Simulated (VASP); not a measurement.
Calculation: PBE GGA, VASP's PBE PAW potentials (set 64) (plane waves; VASP).

VASP input:

File POSCAR:
```
ZnCu2GeS4
1
   -2.6715538533     2.6715538533     5.3719779677
    2.6715538533    -2.6715538533     5.3719779677
    2.6715538533     2.6715538533    -5.3719779677
Zn Cu Ge S
1 2 1 4
Direct
  0.0000000000   0.0000000000   0.0000000000
  0.2500000000   0.7500000000   0.5000000000
  0.7500000000   0.2500000000   0.5000000000
  0.5000000000   0.5000000000   0.0000000000
  0.8701200000   0.8701200000   0.4855400000
  0.1298800000   0.6154200000   0.0000000000
  0.3845800000   0.3845800000   0.5144600000
  0.6154200000   0.1298800000   0.0000000000
```

KPOINTS:
```
Automatic mesh
0
Gamma
7 7 7
0 0 0
```

**INCAR**
```
! general
SYSTEM  = ZnCu2GeS4
PREC    = Normal
ENCUT   = 400
LREAL   = F
LASPH   = T

! electronic loop
EDIFF   = 1E-5
NELM    = 100
NELMIN  = 4
ALGO    = Fast
LMAXMIX = 4

! smearing
ISMEAR  = 0
SIGMA   = 0.05

! functional
GGA     = PE

! ions
IBRION  = 2
NSW     = 20
ISIF    = 2
EDIFFG  = -0.03

! output
LWAVE   = F
LCHARG  = F
```

POTCAR, in this order: Zn Cu Ge S (PBE.64 set). Program: vasp_std.

The run wrote:

OUTCAR:
```
 ion  position               nearest neighbor table
   1  0.000  0.000  0.000-   7 2.38   6 2.38   8 2.38   5 2.38
   2  0.250  0.750  0.500-   5 2.30   7 2.30   8 2.30   6 2.30
   3  0.750  0.250  0.500-   5 2.30   6 2.30   7 2.30   8 2.30
   4  0.500  0.500  0.000-   7 2.29   6 2.29   5 2.29   8 2.29
   5  0.870  0.870  0.486-   4 2.29   3 2.30   2 2.30   1 2.38
   6  0.130  0.615  0.000-   4 2.29   2 2.30   3 2.30   1 2.38
   7  0.385  0.385  0.514-   4 2.29   3 2.30   2 2.30   1 2.38
   8  0.615  0.130  0.000-   4 2.29   3 2.30   2 2.30   1 2.38
  LATTYP: Found a body centered tetragonal cell.
 ALAT       =     5.3431077066
 C/A-ratio  =     2.0108065428
 Subroutine PRICEL returns:
 Original cell was already a primitive cell.
 Subroutine GETGRP returns: Found  8 space group operations
The static configuration has the point symmetry D_2d.
The dynamic configuration has the point symmetry D_2d.
 Subroutine INISYM returns: Found  8 space group operations
 Subroutine IBZKPT returns following result:
 Found     40 irreducible k-points:

 Following reciprocal coordinates:
            Coordinates               Weight
  0.000000  0.000000  0.000000      1.000000
  0.142857  0.000000 -0.000000      8.000000
...
```

**OSZICAR**
```
       N       E                     dE             d eps       ncg     rms          rms(c)
DAV:   1     0.495372199678E+03    0.49537E+03   -0.23233E+04  2960   0.158E+03
DAV:   2     0.371310597160E+02   -0.45824E+03   -0.44269E+03  3015   0.379E+02
DAV:   3    -0.311976111786E+02   -0.68329E+02   -0.66508E+02  4203   0.161E+02
DAV:   4    -0.354593472413E+02   -0.42617E+01   -0.42270E+01  4568   0.404E+01
DAV:   5    -0.355525236935E+02   -0.93176E-01   -0.92920E-01  4006   0.588E+00    0.176E+01
RMM:   6    -0.350245303923E+02    0.52799E+00   -0.36704E+01  2983   0.658E+01    0.117E+01
RMM:   7    -0.330721796701E+02    0.19524E+01   -0.12110E+01  3280   0.386E+01    0.706E+00
RMM:   8    -0.331853242336E+02   -0.11314E+00   -0.20722E+00  3549   0.103E+01    0.311E+00
RMM:   9    -0.331553898472E+02    0.29934E-01   -0.65499E-01  3403   0.729E+00    0.104E+00
RMM:  10    -0.331492430114E+02    0.61468E-02   -0.22140E-01  3524   0.353E+00    0.389E-01
RMM:  11    -0.331610777009E+02   -0.11835E-01   -0.12709E-01  3474   0.130E+00    0.315E-01
RMM:  12    -0.331595288609E+02    0.15488E-02   -0.21860E-02  3502   0.110E+00    0.121E-01
RMM:  13    -0.331596689631E+02   -0.14010E-03   -0.52258E-03  3500   0.402E-01    0.101E-01
RMM:  14    -0.331595508004E+02    0.11816E-03   -0.11408E-03  3733   0.166E-01    0.686E-02
RMM:  15    -0.331595212018E+02    0.29599E-04   -0.30793E-04  3246   0.142E-01    0.148E-02
RMM:  16    -0.331595333396E+02   -0.12138E-04   -0.16111E-04  3087   0.697E-02    0.133E-02
RMM:  17    -0.331595356185E+02   -0.22789E-05   -0.38262E-05  2208   0.467E-02
   1 F= -.33159536E+02 E0= -.33159536E+02  d E =-.331595E+02
       N       E                     dE             d eps       ncg     rms          rms(c)
DAV:   1    -0.331599244370E+02   -0.39110E-03   -0.74431E-02  3372   0.110E+00    0.166E-01
RMM:   2    -0.331605268039E+02   -0.60237E-03   -0.67199E-03  3718   0.638E-01    0.369E-02
RMM:   3    -0.331606681609E+02   -0.14136E-03   -0.16207E-03  3584   0.259E-01    0.400E-02
RMM:   4    -0.331606765659E+02   -0.84050E-05   -0.29756E-04  3056   0.130E-01    0.327E-02
RMM:   5    -0.331606583041E+02    0.18262E-04   -0.78301E-05  2640   0.537E-02    0.889E-03
RMM:   6    -0.331606617705E+02   -0.34664E-05   -0.28857E-05  1951   0.395E-02
   2 F= -.33160662E+02 E0= -.33160662E+02  d E =-.112615E-02
       N       E                     dE             d eps       ncg     rms          rms(c)
DAV:   1    -0.331599854104E+02    0.67289E-03   -0.89209E-02  3140   0.121E+00    0.177E-01
RMM:   2    -0.331607227954E+02   -0.73738E-03   -0.83534E-03  3689   0.719E-01    0.423E-02
RMM:   3    -0.331609015807E+02   -0.17879E-03   -0.21164E-03  3639   0.309E-01    0.456E-02
RMM:   4    -0.331609138647E+02   -0.12284E-04   -0.41144E-04  3145   0.144E-01    0.362E-02
RMM:   5    -0.331608947599E+02    0.19105E-04   -0.56610E-05  2298   0.542E-02    0.211E-02
RMM:   6    -0.331608943335E+02    0.42639E-06   -0.81845E-05  2495   0.428E-02
   3 F= -.33160894E+02 E0= -.33160894E+02  d E =-.135872E-02
```

### OUTCAR
```
------------------------ aborting loop because EDIFF is reached ----------------------------------------
  FORCE on cell =-STRESS in cart. coord.  units (eV):
  Direction    XX          YY          ZZ          XY          YZ          ZX
  --------------------------------------------------------------------------------------
  Total       -0.1532796     -0.1532796     -0.1949929      0.0000000      0.0000000      0.0000000
  in kB       -1.6013003     -1.6013003     -2.0370760      0.0000000      0.0000000      0.0000000
  external PRESSURE =      -1.7465588 kB  Pullay stress =       0.0000000 kB
  volume of cell :      153.36
      direct lattice vectors                 reciprocal lattice vectors
    -2.671553853  2.671553853  5.371977968     0.000000000  0.187156998  0.093075586
     2.671553853 -2.671553853  5.371977968     0.187156998  0.000000000  0.093075586
     2.671553853  2.671553853 -5.371977968     0.187156998  0.187156998  0.000000000
  FREE ENERGIE OF THE ION-ELECTRON SYSTEM (eV)
  ---------------------------------------------------
  free  energy   TOTEN  =       -33.1608943335 eV

  energy  without entropy=      -33.1608942319  energy(sigma->0) =      -33.16089428

 reached required accuracy - stopping structural energy minimisation
```
(Selected blocks of OUTCAR.)

CONTCAR:
```
ZnCu2GeS4
   1.00000000000000
    -2.6715538532999998    2.6715538532999998    5.3719779677000004
     2.6715538532999998   -2.6715538532999998    5.3719779677000004
     2.6715538532999998    2.6715538532999998   -5.3719779677000004
  Zn              Cu              Ge              S
     1     2     1     4
Direct
     0.0000000000000000    0.0000000000000000    0.0000000000000000
     0.2500000000000000    0.7500000000000000    0.5000000000000000
     0.7500000000000000    0.2500000000000000    0.5000000000000000
     0.5000000000000000    0.5000000000000000    0.0000000000000000
     0.8714887255331296    0.8714887255331296    0.4868808853054984
     0.1285112744668704    0.6153921597723688    0.0000000000000000
     0.3846078402276312    0.3846078402276312    0.5131191146945017
     0.6153921597723688    0.1285112744668704    0.0000000000000000
```

The structure comes from a computed database's ZnCu2GeS4 entry (I-42m); how it stands against other phases isn't given here. This run relaxes the ions in a fixed cell. Symmetry was kept, so distortions that lower it aren't found.
